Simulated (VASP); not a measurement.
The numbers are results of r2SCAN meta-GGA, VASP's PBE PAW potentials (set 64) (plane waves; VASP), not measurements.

Input for VASP

### POSCAR
```
O
1
    1.6636409422     0.9605037091     3.7111491493
   -1.6636409422     0.9605037091     3.7111491493
    0.0000000000    -1.9210074182     3.7111491493
O
2
Direct
  0.9450601729   0.9450601729   0.9450601729
  0.0549398271   0.0549398271   0.0549398271
```

KPOINTS:
```
Automatic mesh
0
Gamma
12 12 12
0 0 0
```

INCAR:
```
ISMEAR=0   ! Gaussian
LWAVE=F
LOPTICS=T
NBANDS=33
ISPIN=2   ! spin-polarised
LASPH=T   ! aspherical one-centre terms
METAGGA=R2SCAN
NELM=100   ! most electronic steps
NEDOS=1001   ! DOS grid
EDIFF=1E-7   ! SCF stop (eV)
LMIXTAU=T
ENCUT=520
LORBIT=10
SYSTEM=O
SIGMA=0.01   ! width (eV)
PREC=Accurate
LCHARG=F
LREAL=F   ! projection in real space or not
ALGO=Normal   ! blocked Davidson
LPEAD=T
CSHIFT=0.1
```

POTCAR, in this order: O (PBE.64 set). Program: vasp_std. The INCAR's line for the spin-polarised start is left out here.

What VASP printed:

OUTCAR:
```
 ion  position               nearest neighbor table
   1  0.945  0.945  0.945-   2 1.22
   2  0.055  0.055  0.055-   1 1.22
  LATTYP: Found a trigonal (rhomboedric) cell.
 ALAT       =     4.1788630712
 COS(alpha) =     0.6830191595
 Subroutine PRICEL returns:
 Original cell was already a primitive cell.
 Subroutine GETGRP returns: Found 12 space group operations
The static configuration has the point symmetry D_3d.
The dynamic configuration has the point symmetry D_3d.
The overall configuration has the point symmetry D_3d.
 Subroutine INISYM returns: Found 12 space group operations
 Subroutine IBZKPT returns following result:
 Found    189 irreducible k-points:

 Following reciprocal coordinates:
            Coordinates               Weight
  0.000000  0.000000  0.000000      1.000000
  0.083333  0.000000 -0.000000      6.000000
  0.166667  0.000000 -0.000000      6.000000
  0.250000 -0.000000  0.000000      6.000000
  0.333333  0.000000  0.000000      6.000000
  0.416667  0.000000  0.000000      6.000000
  0.500000 -0.000000  0.000000      3.000000
  0.083333  0.083333 -0.000000      6.000000
  0.166667  0.083333 -0.000000     12.000000
  0.250000  0.083333  0.000000     12.000000
  0.333333  0.083333  0.000000     12.000000
  0.416667  0.083333  0.000000     12.000000
  0.500000  0.083333  0.000000     12.000000
 -0.416667  0.083333  0.000000     12.000000
 -0.333333  0.083333  0.000000     12.000000
 -0.250000  0.083333  0.000000     12.000000
 -0.166667  0.083333  0.000000     12.000000
 -0.083333  0.083333  0.000000      6.000000
  0.166667  0.166667 -0.000000      6.000000
  0.250000  0.166667  0.000000     12.000000
  0.333333  0.166667  0.000000     12.000000
  0.416667  0.166667 -0.000000     12.000000
  0.500000  0.166667 -0.000000     12.000000
 -0.416667  0.166667 -0.000000     12.000000
 -0.333333  0.166667  0.000000     12.000000
 -0.250000  0.166667 -0.000000     12.000000
 -0.166667  0.166667  0.000000      6.000000
  0.250000  0.250000  0.000000      6.000000
  0.333333  0.250000 -0.000000     12.000000
  0.416667  0.250000 -0.000000     12.000000
  0.500000  0.250000 -0.000000     12.000000
 -0.416667  0.250000 -0.000000     12.000000
 -0.333333  0.250000  0.000000     12.000000
 -0.250000  0.250000  0.000000      6.000000
  0.333333  0.333333  0.000000      6.000000
  0.416667  0.333333 -0.000000     12.000000
  0.500000  0.333333  0.000000     12.000000
 -0.416667  0.333333 -0.000000     12.000000
 -0.333333  0.333333  0.000000      6.000000
  0.416667  0.416667  0.000000      6.000000
 Subroutine IBZKPT_HF returns following result:
   k-points           NKPTS =    189   k-points in BZ     NKDIM =    189   number of bands    NBANDS=     33
   number of dos      NEDOS =   1001   number of ions     NIONS =      2
   total plane-waves  NPLWV =  32768
   dimension x,y,z NGX =    32 NGY =   32 NGZ =   32
   dimension x,y,z NGXF=    64 NGYF=   64 NGZF=   64
   ions per type =               2
   PREC   = accura    normal or accurate (medium, high low for compatibility)
   ISTART =      0    job   : 0-new  1-cont  2-samecut
   ICHARG =      2    charge: 1-file 2-atom 10-const
   ISPIN  =      2    spin polarized calculation?
   LNONCOLLINEAR =      F non collinear calculations
   LSORBIT =      F    spin-orbit coupling
   INIWAV =      1    electr: 0-lowe 1-rand  2-diag
   ENCUT  =  520.0 eV  38.22 Ry    6.18 a.u.   7.77  7.77  7.77*2*pi/ulx,y,z
   NELM   =    100;   NELMIN=  2; NELMDL= -5     # of ELM steps
   EDIFF  = 0.1E-06   stopping-criterion for ELM
...
```

**stdout**
```
 POSCAR found type information on POSCAR O
 POSCAR found :  1 types and       2 ions
 Reading from existing POTCAR
 Reading from existing POTCAR

 -----------------------------------------------------------------------------
|                                                                             |
|               ----> ADVICE to this user running VASP <----                  |
|                                                                             |
|     You enforced a specific xc type in the INCAR file but a different       |
|     type was found in the POTCAR file.                                      |
|     I HOPE YOU KNOW WHAT YOU ARE DOING!                                     |
|                                                                             |
 -----------------------------------------------------------------------------

 LDA part: xc-table for (None), standard interpolation
 POSCAR, INCAR and KPOINTS ok, starting setup

 -----------------------------------------------------------------------------
|                     _     ____    _    _    _____     _                     |
|                    | |   |  _ \  | |  | |  / ____|   | |                    |
|                    | |   | |_) | | |  | | | |  __    | |                    |
|                    |_|   |  _ <  | |  | | | | |_ |   |_|                    |
|                     _    | |_) | | |__| | | |__| |    _                     |
|                    (_)   |____/   \____/   \_____|   (_)                    |
|                                                                             |
|                                                                             |
|     internal error in GENERATE_KPOINTS_TRANS: number of G-vector            |
|     changed in star 960 961                                                 |
|                                                                             |
|     If you are not a developer, you should not encounter this problem.      |
|     Please submit a bug report.                                             |
|                                                                             |
 -----------------------------------------------------------------------------
```

VASP stops with an error: internal error in GENERATE_KPOINTS_TRANS: number of G-vector changed in star 960 961 If you are not a developer, you should not encounter this problem. Please submit a bug report.

The run has a spin-polarised start. Other spin orders were not tried in this run.

The structure comes from a computed database's O entry (R-3m); how it stands against other phases isn't given here. It was relaxed first.
